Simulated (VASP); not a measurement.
A convergence study with VASP on ZrIn (space group Pmm2): a few settings are varied, all else stays as given below, so the limit is that of these other settings. The cell's lengths are 1 % over those of the tabulated start and one atom is moved, so it is off equilibrium.

```xyz
2
Lattice="3.1841 0.0000 0.0000 0.0000 3.1841 0.0000 0.0000 0.0000 4.5157" Properties=species:S:1:pos:R:3 pbc="T T T"
Zr     0.0000     0.0000     0.0000
In     1.6527     1.5921     2.2579
```

All values below come from PBEsol GGA, VASP's PBE PAW potentials (set 64) (plane waves; VASP 6.6.1). The last row used: LREAL = Auto, 600 eV cut-off, 10×10×7 Γ-centred mesh, first-order Methfessel-Paxton smearing of 0.10 eV, potentials Zr_sv In_d.

| setting | E (eV/atom) | pressure (GPa) | largest force (eV/Å) | plane waves |
|---|---|---|---|---|
| ENCUT = 300, LREAL = .FALSE., PREC = Normal | -6.3896 | -7.16 | 0.155 | 556 |
| ENCUT = 400, LREAL = .FALSE., PREC = Normal | -6.3885 | -6.69 | 0.155 | 856 |
| ENCUT = 500, LREAL = .FALSE., PREC = Normal | -6.3887 | -6.61 | 0.154 | 1179 |
| ENCUT = 600, LREAL = .FALSE., PREC = Normal | -6.3890 | -6.58 | 0.154 | 1550 |
| ENCUT = 500, LREAL = .FALSE., PREC = Accurate | -6.3887 | -6.61 | 0.155 | 1179 |
| ENCUT = 600, LREAL = .FALSE., PREC = Accurate | ___ | -6.58 | 0.155 | 1550 |
| ENCUT = 300, LREAL = Auto, PREC = Normal | -6.3886 | -7.11 | 0.163 | 556 |
| ENCUT = 400, LREAL = Auto, PREC = Normal | -6.3883 | -6.74 | 0.143 | 856 |
| ENCUT = 500, LREAL = Auto, PREC = Normal | -6.3896 | -6.66 | 0.134 | 1179 |
| ENCUT = 600, LREAL = Auto, PREC = Normal | -6.3896 | -6.58 | 0.149 | 1550 |
| ENCUT = 300, LREAL = Auto, PREC = Accurate | -6.3892 | -7.17 | 0.153 | 556 |
| ENCUT = 400, LREAL = Auto, PREC = Accurate | -6.3884 | -6.69 | 0.154 | 856 |
| ENCUT = 500, LREAL = Auto, PREC = Accurate | -6.3888 | -6.59 | 0.152 | 1179 |
| ENCUT = 600, LREAL = Auto, PREC = Accurate | ___ | -6.58 | 0.154 | 1550 |

Task: Complete the blanks.

Result: 
- ENCUT = 600, LREAL = Auto, PREC = Accurate, E (eV/atom): -6.3900
- ENCUT = 600, LREAL = .FALSE., PREC = Accurate, E (eV/atom): -6.3889

Left out are rungs that failed or repeat a setting and relaxations that didn't move; long series are thinned to 24 rows.

The structure comes from a computed database's ZrIn entry (space group no. 123); how it stands against other phases isn't given here. The cell was not relaxed at this level, it is distorted from the ideal structure. The electron count is odd and the run is not spin-polarised, which forces a metal.
